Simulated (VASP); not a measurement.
OSZICAR of a VASP run on YN (rock salt):

OSZICAR:
```
       N       E                     dE             d eps       ncg     rms          rms(c)
DAV:   1     0.551872803939E+02    0.55187E+02   -0.87774E+03   840   0.135E+03
DAV:   2    -0.186641078865E+02   -0.73851E+02   -0.67470E+02  1108   0.255E+02
DAV:   3    -0.217933389245E+02   -0.31292E+01   -0.31070E+01  1092   0.467E+01
DAV:   4    -0.219012000319E+02   -0.10786E+00   -0.10779E+00  1092   0.804E+00
DAV:   5    -0.219042153099E+02   -0.30153E-02   -0.30151E-02  1048   0.107E+00    0.327E+01
DAV:   6    -0.183831526457E+02    0.35211E+01   -0.17850E+01   996   0.311E+01    0.335E+01
DAV:   7    -0.182317089641E+02    0.15144E+00   -0.13056E+00  1044   0.871E+00    0.247E+01
DAV:   8    -0.182246460066E+02    0.70630E-02   -0.26063E-01  1044   0.485E+00    0.868E+00
DAV:   9    -0.182137939275E+02    0.10852E-01   -0.43905E-02  1048   0.177E+00    0.717E-01
DAV:  10    -0.182139161244E+02   -0.12220E-03   -0.69018E-04  1040   0.265E-01    0.614E-01
DAV:  11    -0.182141030137E+02   -0.18689E-03   -0.84424E-04   956   0.324E-01    0.921E-02
DAV:  12    -0.182140949816E+02    0.80321E-05   -0.92589E-05   988   0.873E-02    0.120E-01
DAV:  13    -0.182140941503E+02    0.83127E-06   -0.47751E-06  1088   0.205E-02    0.332E-02
DAV:  14    -0.182140938331E+02    0.31719E-06   -0.60317E-07  1076   0.758E-03    0.134E-02
DAV:  15    -0.182140935290E+02    0.30408E-06   -0.29698E-07   940   0.564E-03    0.684E-04
DAV:  16    -0.182140935007E+02    0.28296E-07   -0.51977E-09   452   0.773E-04
   1 F= -.18214094E+02 E0= -.18214092E+02  d E =-.369169E-05
```

Which electronic solver shows in the log?

It is blocked Davidson (ALGO = Normal, or the opening steps of other solvers). The INCAR had ALGO = Normal.

Can the final energy be trusted as converged?

The calculation finished and met its thresholds. It stopped with EDIFF = 1E-7, NELM = 100 (PBE GGA, plane waves, VASP's PBE PAW potentials (set 64)).

The compound is YN in the rock salt structure. This cell is one point of a volume scan, at 0.97 of the reference volume.
